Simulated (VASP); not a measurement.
# AlGa3Sb4 (Cm) in VASP: settings compared, part 2 of 3

VASP 6.6.1.

### Step 3. Band structure, PBEsol

This run uses another cell than the first one, of 25.39 Å³/atom, 0.881 times its volume.

The input, POSCAR:

```
AlGa3Sb4                                
1.0
   -0.0000000001     -2.9390193840     -2.9390193838
    2.9387171046      5.8783089744     -2.9392895996
    5.8782085723     -2.9394576275      2.9394576275
  Ga              Al              Sb            
     3     1     4
Direct
     0.7503458567137721    0.5006917134275485    0.2509238104394032
     0.4998545704172561    0.9997091408345505    0.5001870771884608
     0.2498025505929176    0.4996051011857641    0.7490621843215656
     0.0000338097537377    0.0000676195075598    0.9998687905183206
     0.8111915032635005    0.6223830065265314    0.9370984067175384
     0.5631950425017965    0.1263900850038260    0.1898181476295598
     0.3128577459410795    0.6257154918821939    0.4375543798520934
     0.0627189208159399    0.1254378416320256    0.6854872033330579
```

The input, INCAR.step1:

```
  PREC = Accurate
  ENCUT = 200
  EDIFF = 1E-6
  ISMEAR = 0
  SIGMA = 0.02
  LREAL = F
  LASPH = T
  NELM = 80
  ALGO = Normal
  ISIF = 2
  LWAVE = F
  LCHARG = T
  GGA = PS
  KPAR = 2
```

The input, KPOINTS.step1:

```
regular mesh
0
Gamma
  8 8 5
```

The input, INCAR.step2:

```
  PREC = Accurate
  ENCUT = 200
  EDIFF = 1E-6
  ISMEAR = 0
  SIGMA = 0.05
  LREAL = F
  LASPH = T
  NELM = 80
  ALGO = Normal
  ISIF = 2
  LWAVE = F
  LCHARG = F
  GGA = PS
  ICHARG = 11
  KPAR = 2
```

The input, KPOINTS.step2:

```
path GYFLI,I1ZF1,YX1,XGN,MG
15
line-mode
reciprocal
 0.0000000000  0.0000000000  0.0000000000  G
 0.0000000000 -0.5000000000  1.0000000000  Y

 0.0000000000 -0.5000000000  1.0000000000  Y
 0.0000000000  0.2031250032  1.2812500004  F

 0.0000000000  0.2031250032  1.2812500004  F
 0.0000000000 -0.5000000000  0.5000000000  L

 0.0000000000 -0.5000000000  0.5000000000  L
 0.4687499998 -0.7343749999  0.5000000000  I

 0.5312500002 -0.2656250001 -0.5000000000  I1
 0.0000000000  0.0000000000 -0.5000000000  Z

 0.0000000000  0.0000000000 -0.5000000000  Z
 0.0000000000 -1.2031250032 -0.2812500004  F1

 0.0000000000 -0.5000000000  1.0000000000  Y
 0.3124999984 -0.6562499992  1.0000000000  X1

 0.6875000016 -0.3437500008  0.0000000000  X
 0.0000000000  0.0000000000  0.0000000000  G

 0.0000000000  0.0000000000  0.0000000000  G
 0.5000000000 -0.5000000000  0.5000000000  N

 0.5000000000 -0.5000000000  0.0000000000  M
 0.0000000000  0.0000000000  0.0000000000  G
```

Potentials or basis: VASP PAW PBE potentials, release 64 (Ga_d, Al, Sb).

Started as:

```
cat potpaw_PBE.64/Ga_d/POTCAR potpaw_PBE.64/Al/POTCAR potpaw_PBE.64/Sb/POTCAR > POTCAR
cp INCAR.step1 INCAR
cp KPOINTS.step1 KPOINTS
mpirun -np 2 vasp_std > vasp.out
cp INCAR.step2 INCAR
cp KPOINTS.step2 KPOINTS
mpirun -np 2 vasp_std > vasp.out
```

Wall time 2.2 min (2 MPI ranks of Intel Xeon Platinum 8488C (Sapphire Rapids), shared host); peak memory 0.32 GiB.

The run converged, but a check on its numbers failed (symmetry, net force, bounds or a known fault of this set-up), so they aren't taken as properties of the crystal.

Caveat: the cutoff lies under the usual one of these potentials, so the numbers hold a large basis-set error; the log is that of the step along the path at fixed density, whose energy, stress, charges and moments have no meaning; the PAW data sets were made with another functional, which shifts forces and pressure a little; spin-orbit coupling is left out, which moves the levels of the heavy elements.

### Step 4. Band structure, LDA

This run uses another cell than the first one, of 27.99 Å³/atom, 0.971 times its volume.

The input, POSCAR:

```
AlGa3Sb4                                
1.0
   -0.0000000000     -3.0571069536     -3.0571069536
    3.0150687717      6.0828263860     -3.0257194422
    6.0312220486     -3.0365577297      3.0365577297
  Ga              Al              Sb            
     3     1     4
Direct
     0.7502376980276887    0.5004753960553779    0.2509503207383270
     0.5001150828019888    0.0002301656039789    0.5003554431060840
     0.2498574502253242    0.4997149004506463    0.7496718712137277
     0.0003294065853258    0.0006588131706549    0.0005943761413003
     0.8112531962172602    0.6225063924345061    0.9367999648005805
     0.5628926297567437    0.1257852595134933    0.1891517075533671
     0.3127079558961391    0.6254159117922804    0.4372280307516322
     0.0626065804895294    0.1252131609790622    0.6852482856949813
```

The input, INCAR.step1:

```
SYSTEM = AlGa3Sb4
PREC = Accurate
ENCUT = 300
EDIFF = 1E-7
ISMEAR = 0
SIGMA = 0.02
LREAL = .False.
LASPH = .True.
NELM = 100
ALGO = Normal
ISIF = 2
LWAVE = .False.
LCHARG = .True.
GGA = CA
NBANDS = 41
KPAR = 2
```

The input, KPOINTS.step1:

```
Automatic mesh
0
Gamma
  4 4 3
  0 0 0
```

The input, INCAR.step2:

```
SYSTEM = AlGa3Sb4
PREC = Accurate
ENCUT = 300
EDIFF = 1E-7
ISMEAR = 0
SIGMA = 0.05
LREAL = .False.
LASPH = .True.
NELM = 100
ALGO = Normal
ISIF = 2
LWAVE = .False.
LCHARG = .False.
GGA = CA
NBANDS = 41
ICHARG = 11
KPAR = 2
```

Changes to KPOINTS.step2 since step 3:

```diff
@@ -1,3 +1,3 @@
 path GYFLI,I1ZF1,YX1,XGN,MG
-15
+20
 line-mode
```

Potentials or basis: VASP PAW LDA potentials, release 64 (Ga_d, Al, Sb).

Started as:

```
cat potpaw_LDA.64/Ga_d/POTCAR potpaw_LDA.64/Al/POTCAR potpaw_LDA.64/Sb/POTCAR > POTCAR
cp INCAR.step1 INCAR
cp KPOINTS.step1 KPOINTS
mpirun -np 2 vasp_std > vasp.out
cp INCAR.step2 INCAR
cp KPOINTS.step2 KPOINTS
mpirun -np 2 vasp_std > vasp.out
```

Wall time 2 min (2 MPI ranks of Intel Xeon 6975P-C (Granite Rapids), shared host); peak memory 0.65 GiB.

Results (log left out):

```yaml
Band_gap_on_the_k_mesh: 0.21 eV, direct
Band_gap_along_the_path: 0.21 eV, direct
```

Levels at the corners of the path, in eV from the valence-band top:
| point | band 28 | band 29 | band 30 | band 31 | band 32 | band 33 | band 34 | band 35 |
| --- | --- | --- | --- | --- | --- | --- | --- | --- |
| Γ | -1.13 | -0.07 | -0.03 | 0.00 | 0.21 | 0.67 | 1.45 | 1.60 |
| Y | -0.82 | -0.74 | -0.72 | -0.64 | 0.41 | 0.73 | 0.76 | 1.03 |
| Y | -0.82 | -0.74 | -0.72 | -0.64 | 0.41 | 0.73 | 0.76 | 1.03 |
| F | -1.31 | -1.17 | -1.00 | -0.95 | 1.13 | 1.23 | 1.60 | 1.92 |
| F | -1.31 | -1.17 | -1.00 | -0.95 | 1.13 | 1.23 | 1.60 | 1.92 |
| L | -2.03 | -2.02 | -0.83 | -0.80 | 1.28 | 1.36 | 1.58 | 1.90 |
| L | -2.03 | -2.02 | -0.83 | -0.80 | 1.28 | 1.36 | 1.58 | 1.90 |
| I | -2.37 | -2.27 | -1.45 | -1.42 | 1.03 | 1.17 | 1.50 | 1.76 |
| I1 | -2.37 | -2.27 | -1.45 | -1.42 | 1.03 | 1.17 | 1.50 | 1.76 |
| Z | -1.29 | -1.26 | -1.17 | -1.15 | 1.58 | 1.63 | 1.75 | 2.07 |
| Z | -1.29 | -1.26 | -1.17 | -1.15 | 1.58 | 1.63 | 1.75 | 2.07 |
| F1 | -1.31 | -1.17 | -1.00 | -0.95 | 1.13 | 1.23 | 1.60 | 1.92 |
| Y | -0.82 | -0.74 | -0.72 | -0.64 | 0.41 | 0.73 | 0.76 | 1.03 |
| X1 | -2.28 | -2.02 | -1.64 | -1.59 | 1.49 | 2.02 | 2.29 | 2.82 |
| X | -2.28 | -2.02 | -1.64 | -1.59 | 1.49 | 2.02 | 2.29 | 2.82 |
| Γ | -1.13 | -0.07 | -0.03 | 0.00 | 0.21 | 0.67 | 1.45 | 1.60 |
| Γ | -1.13 | -0.07 | -0.03 | 0.00 | 0.21 | 0.67 | 1.45 | 1.60 |
| N | -2.01 | -1.96 | -1.17 | -1.11 | 0.52 | 0.92 | 1.09 | 1.57 |
| M | -2.59 | -2.56 | -1.75 | -1.73 | 2.20 | 2.36 | 2.40 | 2.67 |
| Γ | -1.13 | -0.07 | -0.03 | 0.00 | 0.21 | 0.67 | 1.45 | 1.60 |

Caveat: the cutoff is under 1.25 times the usual one of these potentials, so pressure, stress and relaxed cells hold a basis-set (Pulay) error; the log is that of the step along the path at fixed density, whose energy, stress, charges and moments have no meaning; spin-orbit coupling is left out, which moves the levels of the heavy elements.

(Continued in part 3 of 3.)
